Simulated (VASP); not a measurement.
# GaHSeCl₂: screened Coulomb integrals of an active space by constrained RPA

GaHSeCl₂, molecule in box, 5 atoms in the cell. PBE, constrained RPA for the effective Coulomb interaction; PAW potentials Cl_GW, Ga_d_GW, Se_GW, H_GW (PBE set).

Room added around the molecule (Å): 8; Target states: HOMO-1 to LUMO+1; Empty bands asked for: 426; Cutoff of the response function (eV): 80.

## Input

INCAR.step1:
```
SYSTEM = GaHSeCl2
  ALGO = Normal
  EDIFF = 1E-7
  ENCUT = 420
  GGA = PE
  ISMEAR = -1
  LASPH = .TRUE.
  LCHARG = .FALSE.
  LWAVE = .TRUE.
  NELM = 150
  PREC = Accurate
  SIGMA = 0.02
```

INCAR.step2, as INCAR.step1 but for:
```
- NELM = 150
+ LOPTICS = .TRUE.
+ NBANDS = 443
+ NELM = 40
+ NELMIN = 12
```

INCAR.step3:
```
ALGO     = CRPA           # electronic algorithm
ENCUT    = 420            # plane-wave cutoff, eV
ENCUTGW  = 80             # cutoff of the response function
GGA      = PE             # functional
ISMEAR   = -1             # smearing method
LASPH    = True           # aspherical terms in the spheres
LCHARG   = False          # write CHGCAR
LOCALIZED_BASIS= BLOCH        
LWAVE    = False          # write WAVECAR
NBANDS   = 444            # bands
NCRPA_BANDS= 16 17 18 19  
NTARGET_STATES= 16 17 18 19  
PREC     = Accurate       # precision mode
PRECFOCK = Fast         
SIGMA    = 0.02           # smearing width, eV
```

KPOINTS:
```
k-points
0
Gamma
  1 1 1
```

POSCAR:
```
GaHSeCl2
1.0
   10.6000000000      0.0000000000      0.0000000000
    0.0000000000     11.8200000000      0.0000000000
    0.0000000000      0.0000000000     11.3000000000
Cl Ga Se H
2 1 1 1
Direct
    0.6227688700      0.4405626100      0.6461238900
    0.4191367900      0.3383206400      0.4096548700
    0.5006556600      0.4770939100      0.5019646000
    0.4604481100      0.6616793600      0.4502566300
    0.3772311300      0.6242343500      0.3538761100
```

Commands (each step's output is kept before the next begins):
```
cat potpaw_PBE.64/Cl_GW/POTCAR potpaw_PBE.64/Ga_d_GW/POTCAR potpaw_PBE.64/Se_GW/POTCAR potpaw_PBE.64/H_GW/POTCAR > POTCAR
cp INCAR.step1 INCAR
mpirun -np 4 vasp_std > vasp.out
cp INCAR.step2 INCAR
mpirun -np 4 vasp_std > vasp.out
cp INCAR.step3 INCAR
mpirun -np 4 vasp_std > vasp.out
```

## Result

- Screened Coulomb integral, mean over all pairs of target states (eV): 5.59
- Bare Coulomb integral, mean over all pairs (eV): 6.79
- Screened exchange between different states, mean (eV): 0.28
- Bare exchange between different states, mean (eV): 0.46

Target levels:

| Band | Energy (eV) | Occupation |
|---|---|---|
| 16 | -7.23 | 1.00 |
| 17 | -6.23 | 1.00 |
| 18 | -2.29 | 0.00 |
| 19 | -1.57 | 0.00 |

Screened density-density integrals (eV):

| Band | 16 | 17 | 18 | 19 |
|---|---|---|---|---|
| 16 | 6.17 | 5.20 | 5.42 | 5.28 |
| 17 | 5.20 | 7.76 | 5.25 | 5.23 |
| 18 | 5.42 | 5.25 | 5.54 | 5.55 |
| 19 | 5.28 | 5.23 | 5.55 | 6.09 |

Screened exchange integrals (eV):

| Band | 16 | 17 | 18 | 19 |
|---|---|---|---|---|
| 16 | 6.17 | 0.17 | 0.37 | 0.08 |
| 17 | 0.17 | 7.76 | 0.14 | 0.40 |
| 18 | 0.37 | 0.14 | 5.54 | 0.52 |
| 19 | 0.08 | 0.40 | 0.52 | 6.09 |

Bare density-density integrals (eV):

| Band | 16 | 17 | 18 | 19 |
|---|---|---|---|---|
| 16 | 7.79 | 6.15 | 6.50 | 6.14 |
| 17 | 6.15 | 10.37 | 6.31 | 6.14 |
| 18 | 6.50 | 6.31 | 6.79 | 6.81 |
| 19 | 6.14 | 6.14 | 6.81 | 7.64 |

Limits: another level lies only 0.09 eV from the targets, so small changes of the settings can swap it in.

VASP 6.6.1 took 152 s on 4 cores (AMD EPYC 9R45 (Zen 5)), a shared host.
